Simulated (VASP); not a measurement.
Method: r2SCAN meta-GGA with spin-orbit coupling, VASP's PBE PAW potentials (set 64) (plane waves; VASP).

Input for VASP

KPOINTS_OPT:
```
k-points along high-symmetry lines
8
Line-mode
Reciprocal
  0.000000   0.000000   0.000000 ! GAMMA
 -0.500000  -0.500000   0.000000 ! X

 -0.500000  -0.500000   0.000000 ! X
 -0.375000  -0.375000   0.250000 ! U

 -0.375000  -0.000000   0.375000 ! K
  0.000000   0.000000   0.000000 ! GAMMA

  0.000000   0.000000   0.000000 ! GAMMA
 -0.000000  -0.000000   0.500000 ! L

 -0.000000  -0.000000   0.500000 ! L
 -0.500000  -0.250000   0.250000 ! W

 -0.500000  -0.250000   0.250000 ! W
 -0.500000  -0.500000   0.000000 ! X
```

**KPOINTS**
```
Automatic mesh
0
Gamma
10 10 10
0 0 0
```

**POSCAR**
```
HgS
1
    0.0000000000     2.9679274619     2.9679274619
    2.9679274619     0.0000000000     2.9679274619
    2.9679274619     2.9679274619     0.0000000000
Hg S
1 1
Direct
  0.0000000000   0.0000000000   0.0000000000
  0.2500000000   0.2500000000   0.2500000000
```

**INCAR**
```
LMAXMIX=6
MAGMOM=0 0 0 0 0 0
EDIFF=1E-6   ! SCF stop (eV)
ALGO=Normal
ENCUT=400   ! plane-wave cut-off (eV)
SIGMA=0.05   ! width (eV)
LSORBIT=.TRUE.
SYSTEM=HgS
PREC=Accurate
METAGGA=R2SCAN
LASPH=.TRUE.   ! aspherical one-centre terms
GGA_COMPAT=.FALSE.
LREAL=.FALSE.   ! projection in real space or not
LMIXTAU=.TRUE.
NELM=100
ISMEAR=0   ! Gaussian
LWAVE=.FALSE.
LCHARG=.FALSE.
```

POTCAR, in this order: Hg S (PBE.64 set). Program: vasp_ncl.

The run wrote:

**OSZICAR**
```
       N       E                     dE             d eps       ncg     rms          rms(c)
DAV:   1     0.537374767181E+02    0.53737E+02   -0.75655E+03  3804   0.104E+03
DAV:   2    -0.579375658830E+02   -0.11168E+03   -0.10752E+03  4180   0.285E+02
DAV:   3    -0.637037904991E+02   -0.57662E+01   -0.57117E+01  4434   0.650E+01
DAV:   4    -0.637622358768E+02   -0.58445E-01   -0.58383E-01  4216   0.657E+00
DAV:   5    -0.637631043062E+02   -0.86843E-03   -0.86838E-03  4482   0.799E-01    0.113E+01
DAV:   6    -0.578966359079E+02    0.58665E+01   -0.37949E+00  3854   0.320E+01    0.123E+01
DAV:   7    -0.579129933113E+02   -0.16357E-01   -0.44907E-01  3828   0.780E+00    0.722E+00
DAV:   8    -0.578706119967E+02    0.42381E-01   -0.22313E-01  3806   0.466E+00    0.314E+00
DAV:   9    -0.580077771184E+02   -0.13717E+00   -0.65881E-02  3816   0.269E+00    0.617E-01
DAV:  10    -0.579740791534E+02    0.33698E-01   -0.17583E-02  3814   0.131E+00    0.234E-01
DAV:  11    -0.580085689083E+02   -0.34490E-01   -0.13826E-02  3796   0.114E+00    0.132E-01
DAV:  12    -0.580090023280E+02   -0.43342E-03   -0.27892E-04  4494   0.161E-01    0.909E-02
DAV:  13    -0.580097566764E+02   -0.75435E-03   -0.83319E-04  3812   0.267E-01    0.477E-02
DAV:  14    -0.580096367497E+02    0.11993E-03   -0.77144E-05  3994   0.768E-02    0.348E-02
DAV:  15    -0.580098207736E+02   -0.18402E-03   -0.64390E-05  3814   0.797E-02    0.125E-02
DAV:  16    -0.580098495871E+02   -0.28813E-04   -0.22305E-05  3824   0.419E-02    0.349E-03
DAV:  17    -0.580098498586E+02   -0.27151E-06   -0.56470E-07  3002   0.701E-03
   1 F= -.58009850E+02 E0= -.58009834E+02  d E =-.313889E-04  mag=    -0.0000    -0.0000    -0.0000
       N       E                     dE             ncg
```

### OUTCAR
```
------------------------ aborting loop because EDIFF is reached ----------------------------------------
  FORCE on cell =-STRESS in cart. coord.  units (eV):
  Direction    XX          YY          ZZ          XY          YZ          ZX
  --------------------------------------------------------------------------------------
  Total       -0.1280703     -0.1280703     -0.1280703      0.0000000      0.0000000      0.0000000
  in kB       -3.9243632     -3.9243632     -3.9243632      0.0000000      0.0000000      0.0000000
  external PRESSURE =      -3.9243632 kB  Pullay stress =       0.0000000 kB
  volume of cell :       52.29
      direct lattice vectors                 reciprocal lattice vectors
     0.000000000  2.967927462  2.967927462    -0.168467729  0.168467729  0.168467729
     2.967927462  0.000000000  2.967927462     0.168467729 -0.168467729  0.168467729
     2.967927462  2.967927462  0.000000000     0.168467729  0.168467729 -0.168467729
 POSITION                                       TOTAL-FORCE (eV/Angst)
 -----------------------------------------------------------------------------------
      0.00000      0.00000      0.00000        -0.000000      0.000000     -0.000000
      1.48396      1.48396      1.48396         0.000000     -0.000000      0.000000
 -----------------------------------------------------------------------------------
    total drift:                               -0.000000     -0.000000     -0.000000
  FREE ENERGIE OF THE ION-ELECTRON SYSTEM (eV)
  ---------------------------------------------------
  free  energy   TOTEN  =       -58.0098498586 eV

  energy  without entropy=      -58.0098184697  energy(sigma->0) =      -58.00983416

 Ion:    1  E_soc:     -0.5392071

 Ion:    2  E_soc:     -0.0024707
```
(Selected blocks of OUTCAR.)

The compound is HgS in the zinc blende structure, metacinnabar; cinnabar is the stable form. It was relaxed first.
